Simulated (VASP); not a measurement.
These are LDA (Ceperley-Alder, Perdew-Zunger), VASP's LDA PAW potentials (set 64) (plane waves; VASP) values and carry that method's errors.

The input files of a VASP run:

File POSCAR:
```
MoN
1.0
  2.9079743647   0.0000000000   0.0000000000
 -1.4539871823   2.5183797479   0.0000000000
  0.0000000000   0.0000000000   6.2021185644
Mo N
2 2
direct
  0.3333330000   0.6666670000   0.0296557593
  0.6666670000   0.3333330000   0.5296557593
  0.3333330000   0.6666670000   0.3453442407
  0.6666670000   0.3333330000   0.8453442407
```

### INCAR
```
SIGMA=0.1   ! width (eV)
LCHARG=F
ISIF=3   ! ions, shape and volume
ENCUT=520
PREC=Accurate
ISMEAR=1
NSW=60   ! most ionic steps
EDIFF=1E-6
EDIFFG=-0.02   ! ionic stop
ALGO=Normal   ! blocked Davidson
NELM=100
IBRION=2
LWAVE=F
LASPH=T   ! aspherical one-centre terms
SYSTEM=MoN
LREAL=F   ! projection in real space or not
LMAXMIX=4
```

File KPOINTS:
```
Automatic mesh
0
Gamma
11 11 5
0 0 0
```

POTCAR, in this order: Mo_sv N (LDA.64 set). Program: vasp_std.

The resulting files:

**OSZICAR**
```
       N       E                     dE             d eps       ncg     rms          rms(c)
DAV:   1     0.419099276072E+03    0.41910E+03   -0.23714E+04  2208   0.172E+03
DAV:   2    -0.289560077770E+02   -0.44806E+03   -0.44264E+03  2488   0.517E+02
DAV:   3    -0.503384270601E+02   -0.21382E+02   -0.21167E+02  2976   0.109E+02
DAV:   4    -0.505999507113E+02   -0.26152E+00   -0.26082E+00  2313   0.116E+01
DAV:   5    -0.506034958224E+02   -0.35451E-02   -0.35438E-02  2852   0.119E+00    0.475E+01
DAV:   6    -0.448436115420E+02    0.57599E+01   -0.63371E+01  2691   0.485E+01    0.104E+01
DAV:   7    -0.439531116155E+02    0.89050E+00   -0.10104E+01  2599   0.200E+01    0.119E+01
DAV:   8    -0.438071169136E+02    0.14599E+00   -0.83838E-01  2621   0.654E+00    0.140E+00
DAV:   9    -0.438063300653E+02    0.78685E-03   -0.31474E-02  2648   0.130E+00    0.298E-01
DAV:  10    -0.438060126311E+02    0.31743E-03   -0.24575E-03  2711   0.443E-01    0.140E-01
DAV:  11    -0.438059515835E+02    0.61048E-04   -0.42067E-04  2682   0.126E-01    0.234E-02
DAV:  12    -0.438059506308E+02    0.95268E-06   -0.14128E-05  2455   0.297E-02    0.625E-03
DAV:  13    -0.438059502658E+02    0.36501E-06   -0.51673E-06  2245   0.131E-02
   1 F= -.43805950E+02 E0= -.43806459E+02  d E =-.438060E+02
       N       E                     dE             d eps       ncg     rms          rms(c)
DAV:   1    -0.438062321966E+02   -0.28157E-03   -0.25693E+00  2208   0.169E+01    0.129E+00
DAV:   2    -0.438070702958E+02   -0.83810E-03   -0.95973E-02  2862   0.277E+00    0.499E-01
DAV:   3    -0.438056489820E+02    0.14213E-02   -0.41621E-03  2531   0.484E-01    0.294E-01
DAV:   4    -0.438053610921E+02    0.28789E-03   -0.14426E-03  2938   0.329E-01    0.608E-02
DAV:   5    -0.438053488706E+02    0.12221E-04   -0.91636E-05  2552   0.902E-02    0.250E-02
DAV:   6    -0.438053493205E+02   -0.44982E-06   -0.64104E-06  2384   0.177E-02
   2 F= -.43805349E+02 E0= -.43805458E+02  d E =0.600945E-03
       N       E                     dE             d eps       ncg     rms          rms(c)
DAV:   1    -0.438084503178E+02   -0.31014E-02   -0.72848E-01  2208   0.904E+00    0.685E-01
DAV:   2    -0.438086456695E+02   -0.19535E-03   -0.27219E-02  2893   0.147E+00    0.270E-01
DAV:   3    -0.438082254416E+02    0.42023E-03   -0.13437E-03  2560   0.272E-01    0.164E-01
DAV:   4    -0.438081372898E+02    0.88152E-04   -0.45826E-04  2909   0.185E-01    0.320E-02
DAV:   5    -0.438081335272E+02    0.37626E-05   -0.28443E-05  2557   0.510E-02    0.137E-02
DAV:   6    -0.438081336482E+02   -0.12103E-06   -0.21281E-06  1863   0.105E-02
   3 F= -.43808134E+02 E0= -.43808460E+02  d E =-.218338E-02
       N       E                     dE             d eps       ncg     rms          rms(c)
DAV:   1    -0.438278448339E+02   -0.19711E-01   -0.71803E-01  2208   0.834E+00    0.114E+00
DAV:   2    -0.438123964720E+02    0.15448E-01   -0.39151E-02  2404   0.182E+00    0.326E-01
DAV:   3    -0.438093738064E+02    0.30227E-02   -0.92924E-03  2736   0.743E-01    0.169E-01
DAV:   4    -0.438092580495E+02    0.11576E-03   -0.63837E-04  2738   0.202E-01    0.142E-01
DAV:   5    -0.438092359481E+02    0.22101E-04   -0.15324E-04  2897   0.977E-02    0.164E-02
DAV:   6    -0.438092307598E+02    0.51884E-05   -0.37136E-05  2453   0.482E-02    0.884E-03
DAV:   7    -0.438092307723E+02   -0.12499E-07   -0.93957E-07  1524   0.896E-03
   4 F= -.43809231E+02 E0= -.43809497E+02  d E =-.109712E-02
       N       E                     dE             d eps       ncg     rms          rms(c)
DAV:   1    -0.438094739311E+02   -0.24317E-03   -0.88184E-03  2208   0.923E-01    0.128E-01
DAV:   2    -0.438092841835E+02    0.18975E-03   -0.47902E-04  2418   0.200E-01    0.362E-02
DAV:   3    -0.438092470913E+02    0.37092E-04   -0.11210E-04  2735   0.817E-02    0.193E-02
DAV:   4    -0.438092455790E+02    0.15123E-05   -0.77158E-06  2283   0.225E-02    0.159E-02
DAV:   5    -0.438092452786E+02    0.30042E-06   -0.20372E-06  1651   0.126E-02
   5 F= -.43809245E+02 E0= -.43809514E+02  d E =-.111163E-02
       N       E                     dE             d eps       ncg     rms          rms(c)
DAV:   1    -0.438092566714E+02   -0.11092E-04   -0.48998E-04  2208   0.218E-01    0.299E-02
DAV:   2    -0.438092458233E+02    0.10848E-04   -0.27261E-05  2432   0.479E-02    0.848E-03
DAV:   3    -0.438092437562E+02    0.20671E-05   -0.60615E-06  2350   0.192E-02    0.493E-03
DAV:   4    -0.438092436732E+02    0.82945E-07   -0.51299E-07  1209   0.654E-03
   6 F= -.43809244E+02 E0= -.43809513E+02  d E =-.111003E-02
       N       E                     dE             d eps       ncg     rms          rms(c)
DAV:   1    -0.438114183000E+02   -0.21745E-02   -0.81455E-02  2232   0.288E+00    0.589E-01
DAV:   2    -0.438095362185E+02    0.18821E-02   -0.89328E-03  2591   0.826E-01    0.142E-01
DAV:   3    -0.438092263201E+02    0.30990E-03   -0.11161E-03  2825   0.206E-01    0.725E-02
DAV:   4    -0.438091746417E+02    0.51678E-04   -0.23026E-04  2736   0.136E-01    0.331E-02
DAV:   5    -0.438091748265E+02   -0.18482E-06   -0.22872E-05  2579   0.378E-02    0.735E-03
DAV:   6    -0.438091744636E+02    0.36291E-06   -0.42677E-06  2118   0.152E-02
   7 F= -.43809174E+02 E0= -.43809466E+02  d E =0.692097E-04
       N       E                     dE             d eps       ncg     rms          rms(c)
DAV:   1    -0.438100860768E+02   -0.91125E-03   -0.28208E-02  2232   0.169E+00    0.346E-01
DAV:   2    -0.438094320692E+02    0.65401E-03   -0.31389E-03  2597   0.489E-01    0.842E-02
DAV:   3    -0.438093238658E+02    0.10820E-03   -0.39591E-04  2811   0.122E-01    0.439E-02
DAV:   4    -0.438093055626E+02    0.18303E-04   -0.82116E-05  2750   0.812E-02    0.192E-02
DAV:   5    -0.438093056256E+02   -0.62969E-07   -0.77723E-06  2182   0.222E-02
   8 F= -.43809306E+02 E0= -.43809583E+02  d E =-.619523E-04
```

OUTCAR:
```
------------------------ aborting loop because EDIFF is reached ----------------------------------------
  FORCE on cell =-STRESS in cart. coord.  units (eV):
  Direction    XX          YY          ZZ          XY          YZ          ZX
  --------------------------------------------------------------------------------------
  Total        0.0234250      0.0234250      0.0245755      0.0000000      0.0000000      0.0000000
  in kB        0.8246720      0.8246721      0.8651739      0.0000000      0.0000000      0.0000000
  external PRESSURE =       0.8381727 kB  Pullay stress =       0.0000000 kB
  volume of cell :       45.51
      direct lattice vectors                 reciprocal lattice vectors
     2.917819951  0.000000000  0.000000000     0.342721627  0.197870418  0.000000000
    -1.458909976  2.526906277 -0.000000000    -0.000000000  0.395740835  0.000000000
    -0.000000000 -0.000000000  6.172501284    -0.000000000  0.000000000  0.162008877
  FREE ENERGIE OF THE ION-ELECTRON SYSTEM (eV)
  ---------------------------------------------------
  free  energy   TOTEN  =       -43.8093056256 eV

  energy  without entropy=      -43.8101388382  energy(sigma->0) =      -43.80958336

 reached required accuracy - stopping structural energy minimisation
```
(Selected blocks of OUTCAR.)

### CONTCAR
```
MoN
   1.00000000000000
     2.9178199513623091    0.0000000000001955    0.0000000000000000
    -1.4589099756308157    2.5269062768216757   -0.0000000000000000
    -0.0000000000000000   -0.0000000000000000    6.1725012836308641
  Mo              N
     2     2
Direct
     0.3333330000000032    0.6666669999999968    0.0286856907467367
     0.6666669999999968    0.3333330000000032    0.5286856907467368
     0.3333330000000032    0.6666669999999968    0.3463143092532632
     0.6666669999999968    0.3333330000000032    0.8463143092532632
```

### OUTCAR
```
 val. band max:       10.8105315923   @ k =   0.0000   0.0000   0.0000

 cond. band min:      10.8572187754   @ k =   0.0000   0.0000   0.2000


 Fermi energy:        10.8336360855

 k-point     1 :       0.0000    0.0000    0.0000
  band No.  band energies     occupation
      1     -50.4749      2.00000
      2     -50.4555      2.00000
      3     -25.1787      2.00000
      4     -24.8527      2.00000
      5     -24.3343      2.00000
      6     -24.3343      2.00000
      7     -24.3129      2.00000
      8     -24.3129      2.00000
      9      -5.7282      2.00000
     10      -4.2264      2.00000
     11       3.4205      2.00000
     12       3.7182      2.00000
     13       5.6067      2.00000
     14       5.6067      2.00000
     15       6.3905      2.00000
     16       6.3905      2.00000
     17       9.0787      2.00000
     18      10.0700      2.00000
     19      10.0700      2.00000
     20      10.8105      1.37972
     21      11.5661     -0.00000
     22      11.5661     -0.00000
     23      12.8407      0.00000

 k-point     2 :       0.0909   -0.0000    0.0000
  band No.  band energies     occupation
      1     -50.4654      2.00000
      2     -50.4468      2.00000
      3     -25.1612      2.00000
      4     -24.8466      2.00000
      5     -24.4054      2.00000
      6     -24.3854      2.00000
      7     -24.3510      2.00000
      8     -24.3280      2.00000
      9      -5.6206      2.00000
     10      -4.1941      2.00000
     11       3.5242      2.00000
     12       3.8962      2.00000
     13       5.3111      2.00000
     14       5.6258      2.00000
     15       6.2189      2.00000
     16       6.4907      2.00000
     17       8.8729      2.00000
     18       9.7364      2.00000
     19      10.1042      2.00000
     20      11.2054     -0.00000
     21      11.5047     -0.00000
     22      11.5302     -0.00000
     23      12.8683      0.00000

 k-point     3 :       0.1818    0.0000    0.0000
...
```

The structure was generated: MoN was put into the wurtzite type (P6_3mc), which need not be its known phase. This run relaxes it. Symmetry was kept, so distortions that lower it aren't found. The start is the result of an earlier pass.
